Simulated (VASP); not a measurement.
VASP runs on Mo (bcc) share one base input (PBEsol GGA, plane waves, VASP's PBE PAW potentials (set 64)) and change the settings named in each case.

POSCAR:
```
Mo
1
   -1.5750000000     1.5750000000     1.5750000000
    1.5750000000    -1.5750000000     1.5750000000
    1.5750000000     1.5750000000    -1.5750000000
Mo
1
Direct
  0.0000000000   0.0000000000   0.0000000000
```

File KPOINTS:
```
K-points
0
Gamma
  14 14 14
```

INCAR:
```
# general
SYSTEM  = Mo
PREC    = Accurate
ENCUT   = 550   # plane-wave cut-off (eV)
LREAL   = .FALSE.
LASPH   = .TRUE.   # aspherical one-centre terms

# electronic loop
EDIFF   = 1E-7   # SCF stop (eV)
NELM    = 100
ALGO    = Normal
LMAXMIX = 4

# smearing
ISMEAR  = 1
SIGMA   = 0.1   # width (eV)

# functional
GGA     = PS

# ions
ISIF    = 2   # forces and stress, cell fixed

# output
LWAVE   = .FALSE.
LCHARG  = .FALSE.
```

POTCAR, in this order: Mo_sv (PBE.64 set). Program: vasp_std.

| change | E (eV/atom) | P (GPa) | electronic steps |
|---|---|---|---|
| base run | -11.7596 | -4.12 | 11 |
| NBANDS = 8, NEDOS = 601 | … | … | … |
| NBANDS = 9, NEDOS = 601 | -11.7596 | -4.12 | 13 |
| NBANDS = 11, NEDOS = 601 | -11.7596 | -4.12 | 11 |
| NBANDS = 15, NEDOS = 601 | -11.7596 | -4.12 | 13 |
| NBANDS = 23, NEDOS = 601 | -11.7596 | -4.12 | 13 |
| NBANDS = 39, NEDOS = 601 | -11.7596 | -4.12 | 11 |
| NBANDS = 71, NEDOS = 601 | -11.7596 | -4.12 | 11 |
| NBANDS = 135, NEDOS = 601 | -11.7596 | -4.13 | 11 |

Some entries are withheld; supply them.

- NBANDS = 8, NEDOS = 601, E (eV/atom): -11.7579
- NBANDS = 8, NEDOS = 601, P (GPa): -4.01
- NBANDS = 8, NEDOS = 601, electronic steps: 12

The compound is Mo in the bcc structure. The cell was not relaxed at this level.
